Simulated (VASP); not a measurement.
These are modified Becke-Johnson potential (mBJ), VASP's PBE PAW potentials (set 64) (plane waves; VASP) values and carry that method's errors.

A VASP calculation is set up with these files.

**KPOINTS_OPT**
```
k-points along high-symmetry lines
15
Line-mode
Reciprocal
  0.000000   0.000000   0.000000 ! GAMMA
  0.500000   0.500000   0.000000 ! S

  0.000000   0.000000   0.000000 ! GAMMA
  0.000000   0.000000   0.500000 ! Z

  0.000000   0.000000   0.000000 ! GAMMA
  0.500000   0.000000   0.000000 ! X

  0.000000   0.000000   0.000000 ! GAMMA
  0.000000   0.500000   0.000000 ! Y

  0.000000   0.000000   0.000000 ! GAMMA
  0.500000   0.000000   0.500000 ! U

  0.000000   0.000000   0.000000 ! GAMMA
  0.000000   0.500000   0.500000 ! T

  0.500000   0.500000   0.000000 ! S
  0.500000   0.500000   0.500000 ! R

  0.000000   0.000000   0.500000 ! Z
  0.500000   0.500000   0.500000 ! R
```

**INCAR**
```
SYSTEM = SiC
PREC = Accurate; ENCUT = 520; LREAL = F
LASPH = T
EDIFF = 1E-6; NELM = 200; ALGO = Normal
LMIXTAU = T
ISMEAR = 0; SIGMA = 0.05
METAGGA = MBJ
ISIF = 0
LWAVE = F; LCHARG = F; LORBIT = 11
```

### POSCAR
```
SiC
1
    4.2292000000     0.0000000000     0.0000000000
    0.0000000000     2.9904964200     0.0000000000
    0.0000000000     0.0000000000     3.1152943120
Si C
2 2
Direct
  0.0025832103   0.0000000000   0.0000000000
  0.5025832103   0.5000000000   0.5000000000
  0.2474167897   0.0000000000   0.5000000000
  0.7474167897   0.5000000000   0.0000000000
```

**KPOINTS**
```
kpoints
0
gamma
5 7 7
```

POTCAR, in this order: Si C (PBE.64 set). Program: vasp_std. Read from the step before: WAVECAR.

What VASP printed:

### OUTCAR
```
 ion  position               nearest neighbor table
   1  0.003  0.000  0.000-   4 1.84   4 1.84   3 1.87   3 1.87   2 3.02   2 3.02   2 3.02   2 3.02
                             2 3.02   2 3.02   2 3.02   2 3.02
   2  0.503  0.500  0.500-   3 1.84   3 1.84   4 1.87   4 1.87   1 3.02   1 3.02   1 3.02   1 3.02
                             1 3.02   1 3.02   1 3.02   1 3.02
   3  0.247  0.000  0.500-   2 1.84   2 1.84   1 1.87   1 1.87
   4  0.747  0.500  0.000-   1 1.84   1 1.84   2 1.87   2 1.87
  LATTYP: Found a simple orthorhombic cell.
 ALAT       =     2.9904964200
 B/A-ratio  =     1.0417314969
 C/A-ratio  =     1.4142133633
 Subroutine PRICEL returns following result:
  LATTYP: Found a body centered orthorhombic cell.
 ALAT       =     2.9904964200
 B/A-ratio  =     1.0417314969
 C/A-ratio  =     1.4142133633
 Subroutine GETGRP returns: Found  4 space group operations
The static configuration has the point symmetry C_2v.
The dynamic configuration has the point symmetry C_2v.
 Subroutine INISYM returns: Found  4 space group operations
 Subroutine IBZKPT returns following result:
 Found     48 irreducible k-points:

 Following reciprocal coordinates:
            Coordinates               Weight
  0.000000  0.000000  0.000000      1.000000
  0.200000  0.000000  0.000000      2.000000
  0.400000  0.000000  0.000000      2.000000
  0.000000  0.142857  0.000000      2.000000
  0.200000  0.142857  0.000000      4.000000
  0.400000  0.142857  0.000000      4.000000
  0.000000  0.285714  0.000000      2.000000
  0.200000  0.285714  0.000000      4.000000
  0.400000  0.285714  0.000000      4.000000
  0.000000  0.428571  0.000000      2.000000
  0.200000  0.428571  0.000000      4.000000
  0.400000  0.428571  0.000000      4.000000
  0.000000  0.000000  0.142857      2.000000
  0.200000  0.000000  0.142857      4.000000
  0.400000  0.000000  0.142857      4.000000
  0.000000  0.142857  0.142857      4.000000
  0.200000  0.142857  0.142857      8.000000
  0.400000  0.142857  0.142857      8.000000
  0.000000  0.285714  0.142857      4.000000
  0.200000  0.285714  0.142857      8.000000
  0.400000  0.285714  0.142857      8.000000
  0.000000  0.428571  0.142857      4.000000
  0.200000  0.428571  0.142857      8.000000
  0.400000  0.428571  0.142857      8.000000
  0.000000  0.000000  0.285714      2.000000
  0.200000  0.000000  0.285714      4.000000
  0.400000  0.000000  0.285714      4.000000
  0.000000  0.142857  0.285714      4.000000
  0.200000  0.142857  0.285714      8.000000
  0.400000  0.142857  0.285714      8.000000
  0.000000  0.285714  0.285714      4.000000
  0.200000  0.285714  0.285714      8.000000
  0.400000  0.285714  0.285714      8.000000
  0.000000  0.428571  0.285714      4.000000
  0.200000  0.428571  0.285714      8.000000
  0.400000  0.428571  0.285714      8.000000
  0.000000  0.000000  0.428571      2.000000
  0.200000  0.000000  0.428571      4.000000
  0.400000  0.000000  0.428571      4.000000
  0.000000  0.142857  0.428571      4.000000
   k-points           NKPTS =     48   k-points in BZ     NKDIM =     48   number of bands    NBANDS=     12
   number of dos      NEDOS =    301   number of ions     NIONS =      4
   total plane-waves  NPLWV =  18432
   dimension x,y,z NGX =    32 NGY =   24 NGZ =   24
   dimension x,y,z NGXF=    64 NGYF=   48 NGZF=   48
   ions per type =               2   2
   PREC   = accura    normal or accurate (medium, high low for compatibility)
   ISTART =      1    job   : 0-new  1-cont  2-samecut
   ICHARG =      0    charge: 1-file 2-atom 10-const
   ISPIN  =      1    spin polarized calculation?
...
```

File OSZICAR:
```
       N       E                     dE             d eps       ncg     rms          rms(c)
DAV:   1     0.444738251296E+02    0.44474E+02   -0.38494E+00  1152   0.207E+01    0.442E+00
DAV:   2     0.444255568627E+02   -0.48268E-01   -0.17313E+00  1152   0.148E+01    0.332E+00
DAV:   3     0.449330461116E+02    0.50749E+00   -0.30055E-02  1460   0.170E+00    0.197E+00
DAV:   4     0.458506295396E+02    0.91758E+00   -0.42720E-01  1372   0.563E+00    0.130E+00
DAV:   5     0.458859299846E+02    0.35300E-01   -0.62605E-02  1292   0.183E+00    0.101E+00
DAV:   6     0.459823483120E+02    0.96418E-01   -0.53659E-03  1236   0.744E-01    0.735E-01
DAV:   7     0.461455979599E+02    0.16325E+00   -0.10037E-02  1256   0.920E-01    0.126E-01
DAV:   8     0.461885745514E+02    0.42977E-01   -0.12886E-03  1408   0.280E-01    0.433E-02
DAV:   9     0.461824696316E+02   -0.61049E-02   -0.40716E-04  1300   0.191E-01    0.551E-02
DAV:  10     0.461990877802E+02    0.16618E-01   -0.18669E-04  1188   0.162E-01    0.589E-02
DAV:  11     0.462195227074E+02    0.20435E-01   -0.19586E-04  1372   0.113E-01    0.204E-02
DAV:  12     0.462177852840E+02   -0.17374E-02   -0.10835E-05  1304   0.279E-02    0.747E-03
DAV:  13     0.462163858457E+02   -0.13994E-02   -0.12676E-06   884   0.132E-02    0.478E-03
DAV:  14     0.462161750021E+02   -0.21084E-03   -0.24939E-06  1176   0.161E-02    0.200E-03
DAV:  15     0.462159702242E+02   -0.20478E-03   -0.18643E-07   644   0.374E-03    0.829E-04
DAV:  16     0.462159696824E+02   -0.54182E-06   -0.26442E-08   648   0.166E-03
   1 F= 0.46215970E+02 E0= 0.46215970E+02  d E =-.510477E-18
       N       E                     dE             ncg
       N       E                     dE             ncg
       N       E                     dE             ncg
```

**OUTCAR**
```
------------------------ aborting loop because EDIFF is reached ----------------------------------------
  volume of cell :       39.40
      direct lattice vectors                 reciprocal lattice vectors
     4.229200000  0.000000000  0.000000000     0.236451338  0.000000000  0.000000000
     0.000000000  2.990496420  0.000000000     0.000000000  0.334392642  0.000000000
     0.000000000  0.000000000  3.115294312     0.000000000  0.000000000  0.320996959
  FREE ENERGIE OF THE ION-ELECTRON SYSTEM (eV)
  ---------------------------------------------------
  free  energy   TOTEN  =        46.2159696824 eV

  energy  without entropy=       46.2159696824  energy(sigma->0) =       46.21596968

     CMBJ =    1.0000

     CMBJA=   -0.0120

     CMBJB=    1.0230

     CMBJE=    0.5000

    CMBJ =    1.2118

 total charge

# of ion       s       p       d       tot
------------------------------------------
    1        0.630   0.966   0.000   1.596
    2        0.630   0.966   0.000   1.596
    3        0.871   1.776   0.000   2.647
    4        0.871   1.776   0.000   2.647
--------------------------------------------------
tot          3.001   5.484   0.000   8.486
```
(Selected blocks of OUTCAR.)

OUTCAR:
```
 val. band max:        8.6442334427   @ k =   0.0000   0.0000   0.0000

 cond. band min:      10.5473001092   @ k =   0.0000   0.0000   0.0000


 Fermi energy:         8.9316772936

 k-point     1 :       0.0000    0.0000    0.0000
  band No.  band energies     occupation
      1      -7.4905      2.00000
      2      -2.4410      2.00000
      3       0.8204      2.00000
      4       4.6549      2.00000
      5       5.4106      2.00000
      6       8.1996      2.00000
      7       8.5526      2.00000
      8       8.6442      2.00000
      9      10.5473      0.00000
     10      13.6385      0.00000
     11      15.6597      0.00000
     12      16.3940      0.00000

 k-point     2 :       0.2000    0.0000    0.0000
  band No.  band energies     occupation
      1      -7.2180      2.00000
      2      -3.5248      2.00000
      3       2.0788      2.00000
      4       4.8894      2.00000
      5       5.6326      2.00000
      6       7.6704      2.00000
      7       7.8012      2.00000
      8       8.1862      2.00000
      9      11.0716      0.00000
     10      13.9810      0.00000
     11      15.6837      0.00000
     12      17.1195      0.00000

 k-point     3 :       0.4000    0.0000    0.0000
  band No.  band energies     occupation
      1      -6.4138      2.00000
      2      -5.1292      2.00000
      3       4.1537      2.00000
      4       5.5669      2.00000
      5       6.1440      2.00000
      6       6.2695      2.00000
      7       6.5857      2.00000
      8       7.2123      2.00000
      9      12.5280      0.00000
     10      14.3554      0.00000
     11      15.0637      0.00000
     12      16.8102      0.00000

 k-point     4 :       0.0000    0.1429    0.0000
  band No.  band energies     occupation
      1      -7.2106      2.00000
      2      -2.3706      2.00000
      3       1.0365      2.00000
      4       4.1539      2.00000
      5       4.8735      2.00000
      6       7.5092      2.00000
...
```

mBJ is a potential without an energy functional, so only the levels count.

The compound is SiC in the zinc blende structure. This cell stands for a (110) film held at an in-plane strain of -3 % and -3 % (along a and b); it is strained bulk, with no vacuum or surface. The four-atom cell is twice the primitive one, so the cubic X point along a folds onto Γ. The conduction band's minimum printed at Γ is that X valley, and the gap is indirect in the primitive cell's zone.
